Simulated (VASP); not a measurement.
## Ga2Pt: which input changes matter

Aim: change the input of a sound run on Ga2Pt piece by piece and see what each change does. All runs use LDA. The start is a cell from a database of measured crystal structures.

Main program and level: VASP 6.6.1; LDA; plane waves and PAW (Ga_d, Pt).

The database entry behind the starting cell differs from later determinations by our own check (0.1 to 0.3 % short, probably kX units), so it need not match the best structure at ambient conditions.

## (1) Set-up

It takes space group Fm-3m (No. 225, cubic). Conventional cell: a = 5.911 Å, b = 5.911 Å, c = 5.911 Å, α = 90.00°, β = 90.00°, γ = 90.00°. Ga has 4 Pt at 2.56 Å nearest. Nearest to Pt lie 8 Ga at 2.56 Å. Farther neighbours are not listed.

Structure file:

```xyz
3
Lattice="0.0000 2.9555 2.9555 2.9555 0.0000 2.9555 2.9555 2.9555 0.0000" Properties=species:S:1:pos:R:3 pbc="T T T"
Ga    1.4777    1.4777    1.4777
Ga    4.4332    4.4332    4.4332
Pt    0.0000    0.0000    0.0000
```

## (2) Reference run

A single point gives energy, forces and stress at these settings. LDA, the lowest rung, knows the local density alone.

INCAR

```
SYSTEM = Ga2Pt
PREC = Accurate
ENCUT = 400
EDIFF = 1E-06
NELM = 100
ISMEAR = -1
SIGMA = 0.05
LREAL = .FALSE.
ALGO = Normal
GGA = CA
NBANDS = 24
LASPH = .TRUE.
LORBIT = 11
LWAVE = .FALSE.
LCHARG = .FALSE.
KPAR = 4
ISIF = 2
```

POSCAR

```
Ga2Pt
1.0
    0.0000000000      2.9555000000      2.9555000000
    2.9555000000      0.0000000000      2.9555000000
    2.9555000000      2.9555000000      0.0000000000
Ga Pt
2 1
Direct
    0.2500000000      0.2500000000      0.2500000000
    0.7500000000      0.7500000000      0.7500000000
    0.0000000000      0.0000000000      0.0000000000
```

KPOINTS

```
Automatic mesh
0
Gamma
7 7 7
0 0 0
```

The projector-augmented-wave data sets are Ga_d and Pt (LDA family, release 64).

Run with:

```console
$ mpirun -np 4 vasp_std
```

The log of the run:

```text
[banner, memory and clock lines left out]
running    4 mpi-ranks, on    1 nodes
 distrk:  each k-point on    1 cores,    4 groups
 distr:  one band on    1 cores,    1 groups

 POSCAR found type information on POSCAR GaPt
 POSCAR found :  2 types and       3 ions
 LDA part: xc-table for (Slater(with rela. corr.)+CA(PZ))
 , standard interpolation
 POSCAR, INCAR and KPOINTS ok, starting setup
 FFT: planning ... GRIDC
 FFT: planning ... GRID_SOFT
 FFT: planning ... GRID
 WAVECAR not read
 entering main loop
       N       E                     dE             d eps       ncg     rms          rms(c)
DAV:   1     0.222418954535E+03    0.22242E+03   -0.15561E+04  1048   0.225E+03
DAV:   2     0.291672299445E+01   -0.21950E+03   -0.21129E+03  1080   0.453E+02
DAV:   3    -0.165828172265E+02   -0.19500E+02   -0.19259E+02  1080   0.111E+02
DAV:   4    -0.169689928415E+02   -0.38618E+00   -0.38591E+00  1136   0.176E+01
DAV:   5    -0.169796260619E+02   -0.10633E-01   -0.10633E-01  1200   0.258E+00    0.872E+00
DAV:   6    -0.165652203851E+02    0.41441E+00   -0.13020E+00  1112   0.896E+00    0.344E+00
DAV:   7    -0.164826090784E+02    0.82611E-01   -0.10407E-01  1344   0.429E+00    0.206E+00
DAV:   8    -0.164535218988E+02    0.29087E-01   -0.38063E-02  1384   0.132E+00    0.295E-01
DAV:   9    -0.164529419750E+02    0.57992E-03   -0.35006E-03  1144   0.861E-01    0.115E-01
DAV:  10    -0.164529569370E+02   -0.14962E-04   -0.33509E-04  1216   0.183E-01    0.282E-02
DAV:  11    -0.164529484717E+02    0.84652E-05   -0.63133E-05  1256   0.108E-01    0.606E-03
DAV:  12    -0.164529481718E+02    0.29989E-06   -0.37990E-06  1040   0.255E-02
   1 F= -.16452948E+02 E0= -.16448344E+02  d E =-.920932E-02
```

The job ended after 2.8 s (4 MPI ranks of Intel Xeon 6975P-C (Granite Rapids), shared host; peak memory 0.54 GiB; 9.2 s of CPU time).

The logs omit lines about the potential files and the build; timing stands in the text.

From OUTCAR (step 2):

```text
ion  position               nearest neighbor table
   1  0.250  0.250  0.250-   3 2.56   3 2.56   3 2.56   3 2.56
   2  0.750  0.750  0.750-   3 2.56   3 2.56   3 2.56   3 2.56
   3  0.000  0.000  0.000-   2 2.56   2 2.56   2 2.56   1 2.56   1 2.56   1 2.56   2 2.56   1 2.56

  LATTYP: Found a face centered cubic cell.
 ALAT       =     5.9110000000

 Subroutine GETGRP returns: Found 48 space group operations
 (whereof 48 operations were pure point group operations)

The static configuration has the point symmetry O_h .

 Found     20 irreducible k-points:

   k-points           NKPTS =     20   k-points in BZ     NKDIM =     20   number of bands    NBANDS=     24

   dimension x,y,z NGX =    28 NGY =   28 NGZ =   28
   dimension x,y,z NGXF=    56 NGYF=   56 NGZF=   56

   ENCUT  =  400.0 eV  29.40 Ry    5.42 a.u.   6.82  6.82  6.82*2*pi/ulx,y,z

   NELECT =      36.0000    total number of electrons

 k-points in reciprocal lattice and weights: Automatic mesh
   0.00000000  0.00000000  0.00000000       0.003
   0.14285714  0.00000000  0.00000000       0.023
   0.28571429  0.00000000  0.00000000       0.023
   0.42857143  0.00000000  0.00000000       0.023
   0.14285714  0.14285714  0.00000000       0.017
   0.28571429  0.14285714  0.00000000       0.070
   0.42857143  0.14285714  0.00000000       0.070
  -0.42857143  0.14285714  0.00000000       0.070
  -0.28571429  0.14285714  0.00000000       0.070
[...]
-0.42857143  0.42857143  0.14285714       0.070
  -0.28571429  0.42857143  0.14285714       0.070

 average (electrostatic) potential at core
       1 -64.3175       2 -64.3175       3 -67.3900

 E-fermi :   7.0619

 k-point     1 :       0.0000    0.0000    0.0000
  band No.  band energies     occupation
    ...
     13       1.9924      2.00000
     14       1.9924      2.00000
     15       3.7347      2.00000
     16       3.7347      2.00000
     17       7.0465      1.15277
     18      12.2606      0.00000
     19      12.2606      0.00000
     20      12.2606      0.00000
     21      12.2812      0.00000
     22      12.2812      0.00000
    ...

 k-point     2 :       0.1429    0.0000    0.0000
  band No.  band energies     occupation
    ...
     12       1.6179      2.00000
     13       2.1082      2.00000
     14       2.1082      2.00000
     15       3.6825      2.00000
     16       3.6825      2.00000
     17       7.3414      0.00745
     18       9.3416      0.00000
     19      10.8146      0.00000
     20      10.8146      0.00000
     21      12.5168      0.00000
    ...

 k-point     3 :       0.2857    0.0000    0.0000
  band No.  band energies     occupation
    ...
     13       2.3417      2.00000
     14       2.3417      2.00000
     15       3.6551      2.00000
     16       3.6551      2.00000
     17       5.6573      2.00000
     18       9.2451      0.00000
     19       9.4223      0.00000
     20       9.4223      0.00000
     21      11.6342      0.00000
     22      12.6141      0.00000
    ...

  Total       -0.8557730     -0.8557730     -0.8557730      0.0000000      0.0000000     -0.0000000
  in kB      -26.5549982    -26.5549982    -26.5549982      0.0000000      0.0000000     -0.0000000
  external PRESSURE =     -26.5549982 kB  Pullay stress =       0.0000000 kB

  energy-cutoff  :      400.00
  volume of cell :       51.63
      direct lattice vectors                 reciprocal lattice vectors
     0.000000000  2.955500000  2.955500000    -0.169176112  0.169176112  0.169176112
     2.955500000  0.000000000  2.955500000     0.169176112 -0.169176112  0.169176112
     2.955500000  2.955500000  0.000000000     0.169176112  0.169176112 -0.169176112

 POSITION                                       TOTAL-FORCE (eV/Angst)
 -----------------------------------------------------------------------------------
      1.47775      1.47775      1.47775        -0.000000      0.000000      0.000000
      4.43325      4.43325      4.43325         0.000000      0.000000     -0.000000
      0.00000      0.00000      0.00000         0.000000     -0.000000      0.000000
 -----------------------------------------------------------------------------------
    total drift:                                0.000000      0.000000      0.000000

  FREE ENERGIE OF THE ION-ELECTRON SYSTEM (eV)
  ---------------------------------------------------
  free  energy   TOTEN  =       -16.4529481718 eV

  energy  without entropy=      -16.4437388528  energy(sigma->0) =      -16.44834351

 total charge
# of ion       s       p       d       tot
------------------------------------------
    1        0.891   0.748  10.016  11.656
    2        0.891   0.748  10.016  11.656
    3        0.786   0.643   8.184   9.613
--------------------------------------------------
tot          2.568   2.140  28.217  32.924

[... 3 further parts left out ...]
```

The k-mesh is coarse for a metal. At this level the cell is under a tension of 2.7 GPa, so at these settings it is away from equilibrium.

Numbers from this step:

| Item | Value |
| --- | --- |
| SCF cycles | 12 |
| electrons | 36 |
| bands | 24 |
| irreducible k-points | 20 |
| symmetry operations | 48 |
| free energy (TOTEN) | -16.45 eV |
| energy at zero smearing | -16.45 eV |
| Fermi energy | 7.062 eV |
| pressure | -2.655 GPa |
| metallic | yes |

The pressure is -2.66 GPa and the largest force 0.000 eV/Å, so the cell is not at a minimum at these settings.

## (3) A single point (LDA), changed input

A single point gives energy, forces and stress at these settings. Some settings are moved from the usual, to see what they do.

INCAR, as its differences from that of step 2:

```diff
@@ -11,3 +11,3 @@
 NBANDS = 24
-LASPH = .TRUE.
+LASPH = .FALSE.
 LORBIT = 11
@@ -17 +17,2 @@
 ISIF = 2
+MAXMIX = 10
```

POSCAR is that of step 2.

KPOINTS

```
Automatic mesh
0
Gamma
6 6 6
0 0 0
```

Run with:

```console
$ mpirun -np 4 vasp_std
```

The log of the run:

```text
[... set-up lines as in an earlier step ...]
 entering main loop
       N       E                     dE             d eps       ncg     rms          rms(c)
DAV:   1     0.226975985304E+03    0.22698E+03   -0.15159E+04   808   0.225E+03
DAV:   2     0.431969762800E+01   -0.22266E+03   -0.21364E+03   832   0.459E+02
DAV:   3    -0.165578187729E+02   -0.20878E+02   -0.20712E+02   936   0.114E+02
DAV:   4    -0.169796659811E+02   -0.42185E+00   -0.42171E+00   840   0.182E+01
DAV:   5    -0.169915670738E+02   -0.11901E-01   -0.11897E-01  1088   0.274E+00    0.872E+00
DAV:   6    -0.165710471441E+02    0.42052E+00   -0.13133E+00   824   0.907E+00    0.347E+00
DAV:   7    -0.164866553126E+02    0.84392E-01   -0.11206E-01  1056   0.438E+00    0.210E+00
DAV:   8    -0.164561512401E+02    0.30504E-01   -0.39525E-02  1072   0.136E+00    0.306E-01
DAV:   9    -0.164555423133E+02    0.60893E-03   -0.35794E-03   912   0.864E-01    0.120E-01
DAV:  10    -0.164555549026E+02   -0.12589E-04   -0.28922E-04   960   0.156E-01    0.320E-02
DAV:  11    -0.164555494178E+02    0.54848E-05   -0.48773E-05  1000   0.969E-02    0.631E-03
DAV:  12    -0.164555491573E+02    0.26057E-06   -0.33092E-06   744   0.244E-02
   1 F= -.16455549E+02 E0= -.16450652E+02  d E =-.979350E-02
```

Wall time 2.4 s (4 MPI ranks); peak memory 0.53 GiB.

Parts of OUTCAR (step 3):

```text
The static configuration has the point symmetry O_h .

 Found     16 irreducible k-points:

   k-points           NKPTS =     16   k-points in BZ     NKDIM =     16   number of bands    NBANDS=     24

   NELECT =      36.0000    total number of electrons

 E-fermi :   6.9750

 k-point     1 :       0.0000    0.0000    0.0000
  band No.  band energies     occupation
    ...
     12       1.9930      2.00000
     13       1.9930      2.00000
     14       1.9930      2.00000
     15       3.7372      2.00000
     16       3.7372      2.00000
     17       7.0432      0.40719
     18      12.2596      0.00000
     19      12.2596      0.00000
     20      12.2596      0.00000
     21      12.2809      0.00000
    ...

 k-point     2 :       0.1667    0.0000    0.0000
  band No.  band energies     occupation
    ...
     12       1.5049      2.00000
     13       2.1460      2.00000
     14       2.1460      2.00000
     15       3.6720      2.00000
     16       3.6720      2.00000
     17       7.2865      0.00393
     18       9.0414      0.00000
     19      10.5701      0.00000
     20      10.5701      0.00000
     21      12.3581      0.00000
    ...

  Total       -0.8533401     -0.8533401     -0.8533401      0.0000000     -0.0000000      0.0000000
  in kB      -26.4795048    -26.4795048    -26.4795048      0.0000000     -0.0000000      0.0000000
  external PRESSURE =     -26.4795048 kB  Pullay stress =       0.0000000 kB

 POSITION                                       TOTAL-FORCE (eV/Angst)
 -----------------------------------------------------------------------------------
      1.47775      1.47775      1.47775         0.000000     -0.000000      0.000000
      4.43325      4.43325      4.43325        -0.000000     -0.000000     -0.000000
      0.00000      0.00000      0.00000         0.000000      0.000000     -0.000000
 -----------------------------------------------------------------------------------
    total drift:                                0.000000      0.000000      0.000000

  FREE ENERGIE OF THE ION-ELECTRON SYSTEM (eV)
  ---------------------------------------------------
  free  energy   TOTEN  =       -16.4555491573 eV

  energy  without entropy=      -16.4457556527  energy(sigma->0) =      -16.45065240

 total charge
# of ion       s       p       d       tot
------------------------------------------
    1        0.890   0.747  10.017  11.654
    2        0.890   0.747  10.017  11.654
    3        0.791   0.642   8.182   9.615
--------------------------------------------------
tot          2.571   2.137  28.215  32.924

[... 6 parts as in an earlier step ...]

[... 6 further parts left out ...]
```

The mesh holds 16 irreducible points against 20. MAXMIX acts on the way to self-consistency or on speed; a fully converged result doesn't depend on them, though slow mixing can meet EDIFF with the stress still off. At this level the cell is under a tension of 2.6 GPa, so at these settings it is away from equilibrium.

Numbers from this step:

```yaml
irreducible_k_points: 16
free_energy_toten: -16.46 eV
fermi_energy: 6.975 eV
pressure: -2.648 GPa
```

Against the reference run the energy at zero smearing moves by -0.77 meV an atom and the pressure by +0.01 GPa.

## (4) A single point (LDA), changed input, try 2

This step: LDA, spin-polarised from a default ferromagnetic start; plane waves and PAW (Ga_d, Pt) (VASP 6.6.1).

This run is made with a changed input; what comes of it follows.

INCAR

```
SYSTEM = Ga2Pt
PREC = Accurate
ENCUT = 400
EDIFF = 1E-06
NELM = 79
ISMEAR = -1
SIGMA = 0.05
LREAL = .FALSE.
ALGO = Normal
GGA = CA
NBANDS = 24
LASPH = .TRUE.
LORBIT = 11
LWAVE = .FALSE.
LCHARG = .FALSE.
KPAR = 4
ISIF = 2
ISPIN = 2
NUPDOWN = 60
```

POSCAR is that of step 3.

KPOINTS

```
Automatic mesh
0
Gamma
7 7 7
0 0 0
```

Run with:

```console
$ mpirun -np 4 vasp_std
```

The log of the run:

```text
[banner, memory and clock lines left out]
running    4 mpi-ranks, on    1 nodes
[...]
|                                                                             |
|           W    W    AA    RRRRR   N    N  II  N    N   GGGG   !!!           |
|           W    W   A  A   R    R  NN   N  II  NN   N  G    G  !!!           |
|           W    W  A    A  R    R  N N  N  II  N N  N  G       !!!           |
|           W WW W  AAAAAA  RRRRR   N  N N  II  N  N N  G  GGG   !            |
|           WW  WW  A    A  R   R   N   NN  II  N   NN  G    G                |
|           W    W  A    A  R    R  N    N  II  N    N   GGGG   !!!           |
|                                                                             |
|     You requested a magnetic or noncollinear calculation, but did not       |
|     specify the initial magnetic moment with the MAGMOM tag. Note that      |
|     a default of 20 will be used for all atoms. This ferromagnetic          |
|     setup may break the symmetry of the crystal, in particular it may       |
|     rule out finding an antiferromagnetic solution. Thence, we              |
|     recommend setting the initial magnetic moment manually or verifying     |
|     carefully that this magnetic setup is desired.                          |
|                                                                             |

 LDA part: xc-table for (Slater(with rela. corr.)+CA(PZ))
 , standard interpolation
 POSCAR, INCAR and KPOINTS ok, starting setup
[...]
entering main loop
       N       E                     dE             d eps       ncg     rms          rms(c)
```

It took 4.6 min on 4 MPI ranks.

The run was cut off at its time limit.

The fault in the input: moment fixed beyond the electrons at hand (ISPIN = 2 and NUPDOWN = 60). NUPDOWN must fit the electron count.

## (5) Total energy, forces and stress (LDA), changed input

This step: LDA; plane waves and PAW (Ga_d, Pt) (VASP 6.6.1).

A single point gives energy, forces and stress at these settings. Some settings are moved from the usual, to see what they do.

INCAR

```
SYSTEM = Ga2Pt
PREC = Accurate
ENCUT = 400
EDIFF = 1E-06
NELM = 100
ISMEAR = -1
SIGMA = 0.05
LREAL = .FALSE.
ALGO = Normal
GGA = CA
NBANDS = 30
LASPH = .TRUE.
LORBIT = 11
LWAVE = .FALSE.
LCHARG = .FALSE.
KPAR = 4
ISIF = 2
ISYM = 1
```

POSCAR is that of step 4.

KPOINTS is that of step 4.

Run with:

```console
$ mpirun -np 4 vasp_std
```

The log of the run:

```text
[... set-up lines as in an earlier step ...]
 entering main loop
       N       E                     dE             d eps       ncg     rms          rms(c)
DAV:   1     0.254585761405E+03    0.25459E+03   -0.14036E+04  1374   0.181E+03
DAV:   2     0.129337683741E+02   -0.24165E+03   -0.22568E+03  1242   0.441E+02
DAV:   3    -0.162347316638E+02   -0.29169E+02   -0.28755E+02  1332   0.109E+02
DAV:   4    -0.169616924443E+02   -0.72696E+00   -0.72641E+00  1426   0.191E+01
DAV:   5    -0.169796171621E+02   -0.17925E-01   -0.17923E-01  1512   0.274E+00    0.872E+00
DAV:   6    -0.165658953916E+02    0.41372E+00   -0.94847E-01  1392   0.717E+00    0.348E+00
DAV:   7    -0.164826332534E+02    0.83262E-01   -0.70207E-02  1662   0.358E+00    0.208E+00
DAV:   8    -0.164535748280E+02    0.29058E-01   -0.33991E-02  1662   0.106E+00    0.286E-01
DAV:   9    -0.164529401524E+02    0.63468E-03   -0.26783E-03  1440   0.665E-01    0.105E-01
DAV:  10    -0.164529536288E+02   -0.13476E-04   -0.21845E-04  1524   0.151E-01    0.221E-02
DAV:  11    -0.164529480244E+02    0.56044E-05   -0.30849E-05  1402   0.721E-02    0.597E-03
DAV:  12    -0.164529481721E+02   -0.14773E-06   -0.28186E-06  1278   0.161E-02
   1 F= -.16452948E+02 E0= -.16448344E+02  d E =-.920934E-02
```

It took 3 s on 4 MPI ranks; peak memory 0.56 GiB; 10 s of CPU time.

From OUTCAR (step 5):

```text
The static configuration has the point symmetry O_h .

 Found     20 irreducible k-points:

   k-points           NKPTS =     20   k-points in BZ     NKDIM =     20   number of bands    NBANDS=     30

   NELECT =      36.0000    total number of electrons

 E-fermi :   7.0619

 k-point     1 :       0.0000    0.0000    0.0000
  band No.  band energies     occupation
    ...
     13       1.9924      2.00000
     14       1.9924      2.00000
     15       3.7347      2.00000
     16       3.7347      2.00000
     17       7.0465      1.15263
     18      12.2606      0.00000
     19      12.2606      0.00000
     20      12.2606      0.00000
     21      12.2812      0.00000
     22      12.2812      0.00000
    ...

 k-point     2 :       0.1429    0.0000    0.0000
  band No.  band energies     occupation
    ...
     12       1.6180      2.00000
     13       2.1082      2.00000
     14       2.1082      2.00000
     15       3.6825      2.00000
     16       3.6825      2.00000
     17       7.3414      0.00745
     18       9.3416      0.00000
     19      10.8146      0.00000
     20      10.8146      0.00000
     21      12.5168      0.00000
    ...

  Total       -0.8499394     -0.8499394     -0.8499394      0.0000000      0.0000000      0.0000000
  in kB      -26.3739778    -26.3739778    -26.3739778      0.0000000      0.0000000      0.0000000
  external PRESSURE =     -26.3739778 kB  Pullay stress =       0.0000000 kB

 POSITION                                       TOTAL-FORCE (eV/Angst)
 -----------------------------------------------------------------------------------
      1.47775      1.47775      1.47775         0.000000      0.000000      0.000000
      4.43325      4.43325      4.43325        -0.000000     -0.000000     -0.000000
      0.00000      0.00000      0.00000        -0.000000      0.000000     -0.000000
 -----------------------------------------------------------------------------------
    total drift:                                0.000000      0.000000      0.000000

  FREE ENERGIE OF THE ION-ELECTRON SYSTEM (eV)
  ---------------------------------------------------
  free  energy   TOTEN  =       -16.4529481721 eV

  energy  without entropy=      -16.4437388320  energy(sigma->0) =      -16.44834350

[... 9 parts as in an earlier step ...]

[... 4 further parts left out ...]
```

Empty bands beyond the smearing tail don't enter the ground state, so NBANDS mostly costs time.

This step gave:

```yaml
bands: 30
irreducible_k_points: 20
free_energy_toten: -16.45 eV
fermi_energy: 7.062 eV
pressure: -2.637 GPa
```

Against the reference run the energy at zero smearing moves by +0.00 meV an atom and the pressure by +0.02 GPa.

(Part 1 of 2 ends here.)

[Lines on the potential files, build, host, timing and source positions are cut from VASP's logs without a mark.]

[Logs are printed without paths, hosts, clocks, repeated set-up lines and the standing remarks that a program may print on its own settings, such as how far it seeks lower states.]

[Hosts, paths, dates, database ids (printed as entryN), source tags and the programs' standing remarks are cut or masked in the printed files.]

[A measured line is paired with the nearest computed mode of its activity, which favours agreement.]

[In band tables of VASP the shares of atoms and orbitals are scaled to a sum of 1 inside the atoms' spheres.]
